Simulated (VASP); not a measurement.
Data:

```
CELL_PARAMETERS angstrom
      4.64222     0.00000     0.00000
      0.00000     4.64222     0.00000
      0.00000     0.00000     4.64222
ATOMIC_POSITIONS crystal
  V  0.25000 0.00000 0.50000
  V  0.50000 0.25000 0.00000
  V  0.50000 0.75000 0.00000
  V  0.75000 0.00000 0.50000
  V  0.00000 0.50000 0.75000
  V  0.00000 0.50000 0.25000
  Si 0.50000 0.50000 0.50000
  Si 0.00000 0.00000 0.00000
```

Computed with PBEsol GGA, VASP's PBE PAW potentials (set 64) (plane waves; VASP). Run with 480 eV cut-off, 10×10×10 Γ-centred mesh, first-order Methfessel-Paxton smearing of 0.10 eV, potentials V_sv Si.

Each row applies one change to this cell, which was relaxed at other settings and keeps the small stress of the first row; at a fixed cut-off the stress holds a Pulay part, so it need not integrate to ΔE exactly. Stress is in GPa, positive when the cell is compressed.

```
change                                                          ΔE (meV/atom)     σxx     σyy    σzz  largest shear component, with its sign (GPa)
--------------------------------------------------------------  -------------  ------  ------  -----  --------------------------------------------
none                                                                      0.0    1.02    1.02   1.02                                          0.00
biaxial strain of +0.5 % in the xy plane with the ions relaxed           -0.3   -0.96   -0.96  -1.21                                          0.00
biaxial strain of +1.0 % in the xy plane with the ions relaxed            0.9   -2.96   -2.96  -3.09                                          0.00
biaxial strain of -1.0 % in the xy plane with the ions relaxed            5.1    5.32    5.32   5.90                                          0.00
biaxial strain of +1.5 % in the xy plane with the ions relaxed              ?       ?       ?      ?                                             ?
biaxial strain of -1.5 % in the xy plane with the ions relaxed           10.4    7.88    7.88   8.00                                          0.00
biaxial strain of +2.0 % in the xy plane with the ions relaxed            8.1   -7.03   -7.03  -5.97                                          0.00
biaxial strain of -2.0 % in the xy plane with the ions relaxed              ?       ?       ?      ?                                             ?
biaxial strain of +2.5 % in the xy plane with the ions relaxed           14.2   -9.01   -9.01  -7.16                                          0.00
biaxial strain of -2.5 % in the xy plane with the ions relaxed           27.1   13.71   13.71  11.86                                          0.00
biaxial strain of +3.0 % in the xy plane with the ions relaxed           21.9  -10.93  -10.93  -8.23                                          0.00
biaxial strain of -3.0 % in the xy plane with the ions relaxed           38.9   16.96   16.96  13.73                                          0.00
```

Problem. Fill in the missing entries.

Solution. 
- biaxial strain of -2.0 % in the xy plane with the ions relaxed, ΔE (meV/atom): 17.6
- biaxial strain of -2.0 % in the xy plane with the ions relaxed, σxx: 10.69
- biaxial strain of -2.0 % in the xy plane with the ions relaxed, σyy: 10.69
- biaxial strain of -2.0 % in the xy plane with the ions relaxed, σzz: 9.96
- biaxial strain of -2.0 % in the xy plane with the ions relaxed, largest shear component, with its sign (GPa): 0.00
- biaxial strain of +1.5 % in the xy plane with the ions relaxed, ΔE (meV/atom): 3.7
- biaxial strain of +1.5 % in the xy plane with the ions relaxed, σxx: -5.01
- biaxial strain of +1.5 % in the xy plane with the ions relaxed, σyy: -5.01
- biaxial strain of +1.5 % in the xy plane with the ions relaxed, σzz: -4.62
- biaxial strain of +1.5 % in the xy plane with the ions relaxed, largest shear component, with its sign (GPa): 0.00

Failed runs are left out, and for metals the shear rows, which the mesh's noise covers.

The compound is V3Si in the A15 structure. The run is not spin-polarised, so no magnetic state was tried.
